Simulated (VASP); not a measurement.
A run of VASP 6.6.1 is set up as follows.

The input INCAR:

```
SYSTEM = RbCd4P3
PREC = Accurate
ENCUT = 520
EDIFF = 1E-7
ISMEAR = 0
SIGMA = 0.0468
LREAL = .False.
LASPH = .True.
NELM = 100
ALGO = Fast
ISIF = 2
LWAVE = .False.
LCHARG = .True.
GGA = CA
LELF = .True.
LVHAR = .True.
NBANDS = 46
```

File KPOINTS:

```
Automatic mesh
0
Gamma
  4 4 2
  0 0 0
```

Contents of POSCAR:

```
RbCd4P3
1.0
    4.3705954200     -0.0020960900      0.0085668100
   -0.0020960900      4.3550413000     -0.0008378400
    0.0212494700     -0.0020792400     10.7981286100
Rb Cd P
1 4 3
Direct
    0.9980760000      0.9480970000      0.5138870000
    0.0508460000      0.6030820000      0.1520270000
    0.5111470000      0.0019390000      0.1591860000
    0.9962000000      0.4560880000      0.8457940000
    0.5171950000      0.9669290000      0.8438330000
    0.4328040000      0.5065130000      0.3254860000
    0.5052260000      0.5406230000      0.7198700000
    0.0279720000      0.0374980000      0.0030700000
```

Potentials or basis: VASP PAW LDA potentials, release 64 (Rb_sv, Cd, P).

Launch:

```bash
$ cat potpaw_LDA.64/Rb_sv/POTCAR potpaw_LDA.64/Cd/POTCAR potpaw_LDA.64/P/POTCAR > POTCAR
$ mpirun -np 1 vasp_std > vasp.out
```

(1) Predict the pressure.

(2) Predict the band gap on the k mesh.

(3) Predict the largest force.

Results:

(1) -0.5 GPa.

(2) 0.07 eV, indirect (least direct gap 0.10 eV).

(3) 2.282 eV/Å.

Caveat: forces of over 1 eV/Å show positions far from the minimum, so gaps and moduli don't describe the material at rest.

The LDA single point behind this (8 atoms in its input) took 6.7 min of wall time on one MPI rank of AMD EPYC 7R13 (Zen 3). The host was shared with other jobs.
